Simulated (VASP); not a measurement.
# ZnO (zincite) with r2SCAN + rVV10: from relaxation to properties, part 4 of 7

How well does r2SCAN + rVV10 reproduce what experiment finds for ZnO (zincite)? The cell is relaxed first, and properties follow on it. Left out of this account: 1 further run (core levels: core levels are not valid at this level). The start is a cell from a database of measured crystal structures.

VASP 6.6.1, plane waves and PAW; the level of theory is named at each step.

So far, gap on the k-mesh (eV): step 2 (relaxing cell and atoms (r2SCAN + rVV10)) 1.18; step 5 (density of states (r2SCAN + rVV10)) 1.18. The relaxed cell has a = 3.234, c = 5.207 Å (conventional setting).

### Step 6. Zone-centre phonons (r2SCAN + rVV10)

Level of this step: r2SCAN with rVV10; plane waves and PAW (Zn, O) (VASP).

Zone-centre modes test whether the atoms sit at a minimum within this cell. IBRION = 6 takes the force constants from differences of forces between displaced cells, so the forces must be tight.

File INCAR:

```
SYSTEM = ZnO
PREC = Accurate
ENCUT = 520
EDIFF = 1E-08
NELM = 100
ISMEAR = 0
SIGMA = 0.05
LREAL = .FALSE.
ALGO = Normal
METAGGA = R2SCAN
LUSE_VDW = .TRUE.
IVDW_NL = 2
BPARAM = 11.95
CPARAM = 0.0093
LASPH = .TRUE.
NBANDS = 24
LORBIT = 11
LWAVE = .FALSE.
LCHARG = .FALSE.
KPAR = 4
IBRION = 6
NFREE = 2
POTIM = 0.015
ISIF = 2
NSW = 1
```

File POSCAR:

```
ZnO
1.0
    3.2335807289      0.0000000000      0.0000000000
   -1.6167903645      2.8003630564      0.0000000000
    0.0000000000      0.0000000000      5.2065965983
Zn O
2 2
Direct
    0.3333333333      0.6666666667      0.4994298289
    0.6666666667      0.3333333333      0.9994298289
    0.6666666667      0.3333333333      0.3795801711
    0.3333333333      0.6666666667      0.8795801711
```

File KPOINTS:

```
Automatic mesh
0
Gamma
8 8 5
0 0 0
```

Potentials, in the order of the species: Zn and O (PBE family, release 64).

Launch:

```sh
mpirun -np 4 vasp_std
```

Output:

```text
[... set-up lines as in an earlier step ...]
 entering main loop
       N       E                     dE             d eps       ncg     rms          rms(c)
Total rVV10 correction in eV:      0.9957167    37.3237487
Total rVV10 correction in eV:      0.9957167    37.3237487
Total rVV10 correction in eV:      0.9957167    37.3237487
Total rVV10 correction in eV:      0.9957167    37.3237487
[... 3 cycles as in an earlier step ...]
DAV:   4    -0.454728981305E+02   -0.43063E+00   -0.43039E+00  1656   0.188E+01
[... 1 cycle as in an earlier step ...]
Total rVV10 correction in eV:      1.0360149    37.3237503
Total rVV10 correction in eV:      1.0360149    37.3237503
Total rVV10 correction in eV:      1.0360149    37.3237503
Total rVV10 correction in eV:      1.0360149    37.3237503
DAV:   6    -0.349355382894E+02    0.10540E+02   -0.53450E+00  2032   0.704E+01    0.103E+01
Total rVV10 correction in eV:      1.0550112    37.3237502
Total rVV10 correction in eV:      1.0550112    37.3237502
Total rVV10 correction in eV:      1.0550112    37.3237502
Total rVV10 correction in eV:      1.0550112    37.3237502
DAV:   7    -0.352709510800E+02   -0.33541E+00   -0.48634E+00  1440   0.206E+01    0.523E+00
Total rVV10 correction in eV:      1.0497396    37.3237502
Total rVV10 correction in eV:      1.0497396    37.3237502
Total rVV10 correction in eV:      1.0497396    37.3237502
Total rVV10 correction in eV:      1.0497396    37.3237502
DAV:   8    -0.352836698846E+02   -0.12719E-01   -0.58103E-01  2192   0.941E+00    0.285E+00
Total rVV10 correction in eV:      1.0642734    37.3237502
Total rVV10 correction in eV:      1.0642734    37.3237502
Total rVV10 correction in eV:      1.0642734    37.3237502
Total rVV10 correction in eV:      1.0642734    37.3237502
[... 1 cycle as in an earlier step ...]
Total rVV10 correction in eV:      1.0652675    37.3237502
Total rVV10 correction in eV:      1.0652675    37.3237502
Total rVV10 correction in eV:      1.0652675    37.3237502
Total rVV10 correction in eV:      1.0652675    37.3237502
[... 1 cycle as in an earlier step ...]
Total rVV10 correction in eV:      1.0648360    37.3237502
Total rVV10 correction in eV:      1.0648360    37.3237502
Total rVV10 correction in eV:      1.0648360    37.3237502
Total rVV10 correction in eV:      1.0648360    37.3237502
DAV:  11    -0.352502893227E+02   -0.37015E-03   -0.75764E-03  1552   0.790E-01    0.393E-02
Total rVV10 correction in eV:      1.0650192    37.3237502
Total rVV10 correction in eV:      1.0650192    37.3237502
Total rVV10 correction in eV:      1.0650192    37.3237502
Total rVV10 correction in eV:      1.0650192    37.3237502
DAV:  12    -0.352502611021E+02    0.28221E-04   -0.15940E-04  1616   0.148E-01    0.346E-02
Total rVV10 correction in eV:      1.0652326    37.3237502
Total rVV10 correction in eV:      1.0652326    37.3237502
Total rVV10 correction in eV:      1.0652326    37.3237502
Total rVV10 correction in eV:      1.0652326    37.3237502
DAV:  13    -0.352502220608E+02    0.39041E-04   -0.88013E-05  1912   0.126E-01    0.510E-03
Total rVV10 correction in eV:      1.0653060    37.3237502
Total rVV10 correction in eV:      1.0653060    37.3237502
Total rVV10 correction in eV:      1.0653060    37.3237502
Total rVV10 correction in eV:      1.0653060    37.3237502
DAV:  14    -0.352502221473E+02   -0.86509E-07   -0.13829E-05  1720   0.345E-02    0.130E-02
Total rVV10 correction in eV:      1.0652936    37.3237502
Total rVV10 correction in eV:      1.0652936    37.3237502
Total rVV10 correction in eV:      1.0652936    37.3237502
Total rVV10 correction in eV:      1.0652936    37.3237502
DAV:  15    -0.352502240815E+02   -0.19342E-05   -0.55756E-06  1552   0.206E-02    0.402E-03
Total rVV10 correction in eV:      1.0652965    37.3237502
Total rVV10 correction in eV:      1.0652965    37.3237502
Total rVV10 correction in eV:      1.0652965    37.3237502
Total rVV10 correction in eV:      1.0652965    37.3237502
DAV:  16    -0.352502233592E+02    0.72234E-06   -0.10089E-06  2112   0.129E-02    0.763E-04
Total rVV10 correction in eV:      1.0652990    37.3237502
Total rVV10 correction in eV:      1.0652990    37.3237502
Total rVV10 correction in eV:      1.0652990    37.3237502
Total rVV10 correction in eV:      1.0652990    37.3237502
DAV:  17    -0.352502243010E+02   -0.94186E-06   -0.29333E-07  1856   0.468E-03    0.923E-04
Total rVV10 correction in eV:      1.0652976    37.3237502
Total rVV10 correction in eV:      1.0652976    37.3237502
Total rVV10 correction in eV:      1.0652976    37.3237502
Total rVV10 correction in eV:      1.0652976    37.3237502
DAV:  18    -0.352502240562E+02    0.24483E-06   -0.23208E-08  1120   0.333E-03    0.463E-04
Total rVV10 correction in eV:      1.0652972    37.3237502
Total rVV10 correction in eV:      1.0652972    37.3237502
Total rVV10 correction in eV:      1.0652972    37.3237502
Total rVV10 correction in eV:      1.0652972    37.3237502
DAV:  19    -0.352502238976E+02    0.15864E-06   -0.14037E-08   936   0.976E-04    0.180E-04
Total rVV10 correction in eV:      1.0652969    37.3237502
Total rVV10 correction in eV:      1.0652969    37.3237502
Total rVV10 correction in eV:      1.0652969    37.3237502
Total rVV10 correction in eV:      1.0652969    37.3237502
DAV:  20    -0.352502238593E+02    0.38302E-07   -0.15251E-09   776   0.769E-04    0.536E-05
Total rVV10 correction in eV:      1.0652969    37.3237502
Total rVV10 correction in eV:      1.0652969    37.3237502
Total rVV10 correction in eV:      1.0652969    37.3237502
Total rVV10 correction in eV:      1.0652969    37.3237502
DAV:  21    -0.352502238432E+02    0.16053E-07   -0.15326E-09   776   0.445E-04    0.436E-05
Total rVV10 correction in eV:      1.0652969    37.3237502
Total rVV10 correction in eV:      1.0652969    37.3237502
Total rVV10 correction in eV:      1.0652969    37.3237502
Total rVV10 correction in eV:      1.0652969    37.3237502
DAV:  22    -0.352502238307E+02    0.12552E-07   -0.32739E-10   784   0.265E-04    0.164E-05
Total rVV10 correction in eV:      1.0652969    37.3237502
Total rVV10 correction in eV:      1.0652969    37.3237502
Total rVV10 correction in eV:      1.0652969    37.3237502
Total rVV10 correction in eV:      1.0652969    37.3237502
DAV:  23    -0.352502238301E+02    0.56298E-09   -0.98951E-11   776   0.202E-04
Total rVV10 correction in eV:      1.0652969    37.3237502
Total rVV10 correction in eV:      1.0652969    37.3237502
Total rVV10 correction in eV:      1.0652969    37.3237502
Total rVV10 correction in eV:      1.0652969    37.3237502
Total rVV10 correction in eV:      1.0652970    37.3237502
Total rVV10 correction in eV:      1.0652970    37.3237502
[...]
Total rVV10 correction in eV:      1.0652980    37.3237497
Total rVV10 correction in eV:      1.0652980    37.3237497
Total rVV10 correction in eV:      1.0652980    37.3237497
Total rVV10 correction in eV:      1.0652980    37.3237497
DAV:   5    -0.352493336141E+02   -0.30402E-06   -0.13932E-06  8352   0.147E-02    0.176E-03
Total rVV10 correction in eV:      1.0652983    37.3237497
Total rVV10 correction in eV:      1.0652983    37.3237497
Total rVV10 correction in eV:      1.0652983    37.3237497
Total rVV10 correction in eV:      1.0652983    37.3237497
DAV:   6    -0.352493336672E+02   -0.53023E-07   -0.73954E-08  8968   0.462E-03    0.672E-04
Total rVV10 correction in eV:      1.0652985    37.3237497
Total rVV10 correction in eV:      1.0652985    37.3237497
Total rVV10 correction in eV:      1.0652985    37.3237497
Total rVV10 correction in eV:      1.0652985    37.3237497
DAV:   7    -0.352493335886E+02    0.78551E-07   -0.12457E-08  5496   0.396E-03    0.138E-04
Total rVV10 correction in eV:      1.0652983    37.3237497
Total rVV10 correction in eV:      1.0652983    37.3237497
Total rVV10 correction in eV:      1.0652983    37.3237497
Total rVV10 correction in eV:      1.0652983    37.3237497
DAV:   8    -0.352493336059E+02   -0.17243E-07   -0.10042E-08  4304   0.124E-03    0.141E-04
Total rVV10 correction in eV:      1.0652982    37.3237497
Total rVV10 correction in eV:      1.0652982    37.3237497
Total rVV10 correction in eV:      1.0652982    37.3237497
Total rVV10 correction in eV:      1.0652982    37.3237497
DAV:   9    -0.352493336162E+02   -0.10367E-07   -0.25384E-09  4224   0.167E-03    0.658E-05
Total rVV10 correction in eV:      1.0652982    37.3237497
Total rVV10 correction in eV:      1.0652982    37.3237497
Total rVV10 correction in eV:      1.0652982    37.3237497
Total rVV10 correction in eV:      1.0652982    37.3237497
DAV:  10    -0.352493336253E+02   -0.90495E-08   -0.45044E-10  4144   0.572E-04
Total rVV10 correction in eV:      1.0652983    37.3237497
Total rVV10 correction in eV:      1.0652983    37.3237497
Total rVV10 correction in eV:      1.0652983    37.3237497
Total rVV10 correction in eV:      1.0652983    37.3237497
Total rVV10 correction in eV:      1.0652983    37.3237497
Total rVV10 correction in eV:      1.0652983    37.3237497
Total rVV10 correction in eV:      1.0652983    37.3237497
Total rVV10 correction in eV:      1.0652983    37.3237497
   2 F= -.35249334E+02 E0= -.35249334E+02  d E =-.777244E-14
[...]
3 F= -.35249323E+02 E0= -.35249323E+02  d E =-.779351E-14
[...]
4 F= -.35248610E+02 E0= -.35248610E+02  d E =-.217644E-14
[...]
5 F= -.35248778E+02 E0= -.35248778E+02  d E =-.679713E-14
[...]
6 F= -.35249191E+02 E0= -.35249191E+02  d E =-.891115E-14
[...]
7 F= -.35249200E+02 E0= -.35249200E+02  d E =-.889042E-14
[...]
8 F= -.35248485E+02 E0= -.35248485E+02  d E =-.472688E-14
 Finite differences progress:
  Degree of freedom:   4/  4
  Displacement:        1/  2
  Total:               7/  8
 bond charge predicted
       N       E                     dE             d eps       ncg     rms          rms(c)
Total rVV10 correction in eV:      1.0652747    37.3237502
Total rVV10 correction in eV:      1.0652747    37.3237502
Total rVV10 correction in eV:      1.0652747    37.3237502
Total rVV10 correction in eV:      1.0652747    37.3237502
DAV:   1    -0.352444325001E+02    0.40527E-02   -0.44105E+00  1920   0.146E+01    0.496E-01
Total rVV10 correction in eV:      1.0652543    37.3237502
Total rVV10 correction in eV:      1.0652543    37.3237502
Total rVV10 correction in eV:      1.0652543    37.3237502
Total rVV10 correction in eV:      1.0652543    37.3237502
DAV:   2    -0.352494745660E+02   -0.50421E-02   -0.10118E-01  2192   0.369E+00    0.247E-01
Total rVV10 correction in eV:      1.0652976    37.3237502
Total rVV10 correction in eV:      1.0652976    37.3237502
Total rVV10 correction in eV:      1.0652976    37.3237502
Total rVV10 correction in eV:      1.0652976    37.3237502
DAV:   3    -0.352492273935E+02    0.24717E-03   -0.28953E-03  2144   0.705E-01    0.175E-01
Total rVV10 correction in eV:      1.0652987    37.3237502
Total rVV10 correction in eV:      1.0652987    37.3237502
Total rVV10 correction in eV:      1.0652987    37.3237502
Total rVV10 correction in eV:      1.0652987    37.3237502
DAV:   4    -0.352491512404E+02    0.76153E-04   -0.56491E-04  2968   0.786E-01    0.226E-02
Total rVV10 correction in eV:      1.0652777    37.3237502
Total rVV10 correction in eV:      1.0652777    37.3237502
Total rVV10 correction in eV:      1.0652777    37.3237502
Total rVV10 correction in eV:      1.0652777    37.3237502
DAV:   5    -0.352491757048E+02   -0.24464E-04   -0.24192E-04  2056   0.290E-01    0.224E-02
Total rVV10 correction in eV:      1.0652745    37.3237502
Total rVV10 correction in eV:      1.0652745    37.3237502
Total rVV10 correction in eV:      1.0652745    37.3237502
Total rVV10 correction in eV:      1.0652745    37.3237502
DAV:   6    -0.352491774204E+02   -0.17155E-05   -0.11125E-05  2696   0.469E-02    0.970E-03
Total rVV10 correction in eV:      1.0652823    37.3237502
Total rVV10 correction in eV:      1.0652823    37.3237502
Total rVV10 correction in eV:      1.0652823    37.3237502
Total rVV10 correction in eV:      1.0652823    37.3237502
DAV:   7    -0.352491769098E+02    0.51055E-06   -0.36121E-06  2456   0.585E-02    0.175E-03
Total rVV10 correction in eV:      1.0652813    37.3237502
Total rVV10 correction in eV:      1.0652813    37.3237502
Total rVV10 correction in eV:      1.0652813    37.3237502
Total rVV10 correction in eV:      1.0652813    37.3237502
DAV:   8    -0.352491770182E+02   -0.10844E-06   -0.71452E-07  2160   0.117E-02    0.627E-04
Total rVV10 correction in eV:      1.0652806    37.3237502
Total rVV10 correction in eV:      1.0652806    37.3237502
Total rVV10 correction in eV:      1.0652806    37.3237502
Total rVV10 correction in eV:      1.0652806    37.3237502
DAV:   9    -0.352491771242E+02   -0.10596E-06   -0.60065E-08  2016   0.487E-03    0.349E-04
Total rVV10 correction in eV:      1.0652809    37.3237502
Total rVV10 correction in eV:      1.0652809    37.3237502
Total rVV10 correction in eV:      1.0652809    37.3237502
Total rVV10 correction in eV:      1.0652809    37.3237502
DAV:  10    -0.352491771023E+02    0.21891E-07   -0.57130E-09  1064   0.144E-03    0.228E-04
Total rVV10 correction in eV:      1.0652805    37.3237502
Total rVV10 correction in eV:      1.0652805    37.3237502
Total rVV10 correction in eV:      1.0652805    37.3237502
Total rVV10 correction in eV:      1.0652805    37.3237502
DAV:  11    -0.352491771259E+02   -0.23550E-07   -0.27820E-09  1032   0.184E-03    0.725E-05
Total rVV10 correction in eV:      1.0652804    37.3237502
Total rVV10 correction in eV:      1.0652804    37.3237502
Total rVV10 correction in eV:      1.0652804    37.3237502
Total rVV10 correction in eV:      1.0652804    37.3237502
DAV:  12    -0.352491771435E+02   -0.17629E-07   -0.16880E-09  1024   0.544E-04    0.542E-05
Total rVV10 correction in eV:      1.0652804    37.3237502
Total rVV10 correction in eV:      1.0652804    37.3237502
Total rVV10 correction in eV:      1.0652804    37.3237502
Total rVV10 correction in eV:      1.0652804    37.3237502
DAV:  13    -0.352491771438E+02   -0.32014E-09   -0.34409E-10  1024   0.395E-04
Total rVV10 correction in eV:      1.0652804    37.3237502
Total rVV10 correction in eV:      1.0652804    37.3237502
Total rVV10 correction in eV:      1.0652804    37.3237502
Total rVV10 correction in eV:      1.0652804    37.3237502
Total rVV10 correction in eV:      1.0652804    37.3237502
Total rVV10 correction in eV:      1.0652804    37.3237502
Total rVV10 correction in eV:      1.0652804    37.3237502
Total rVV10 correction in eV:      1.0652804    37.3237502
   9 F= -.35249177E+02 E0= -.35249177E+02  d E =-.138037E-14
 Finite differences progress:
  Degree of freedom:   4/  4
  Displacement:        2/  2
  Total:               8/  8
```

The job ended after 18 min (4 MPI ranks of AMD EPYC 7R43, shared host; peak memory 1.8 GiB; 71 min of CPU time).

(Part 4 of 7 ends here.)

[Lines on the potential files, build, host, timing and source positions are cut from VASP's logs without a mark.]

[Logs are printed without paths, hosts, clocks, repeated set-up lines and the standing remarks that a program may print on its own settings, such as how far it seeks lower states.]

[Hosts, paths, dates, database ids (printed as entryN), source tags and the programs' standing remarks are cut or masked in the printed files.]

[A measured line is paired with the nearest computed mode of its activity, which favours agreement.]

[In band tables of VASP the shares of atoms and orbitals are scaled to a sum of 1 inside the atoms' spheres.]
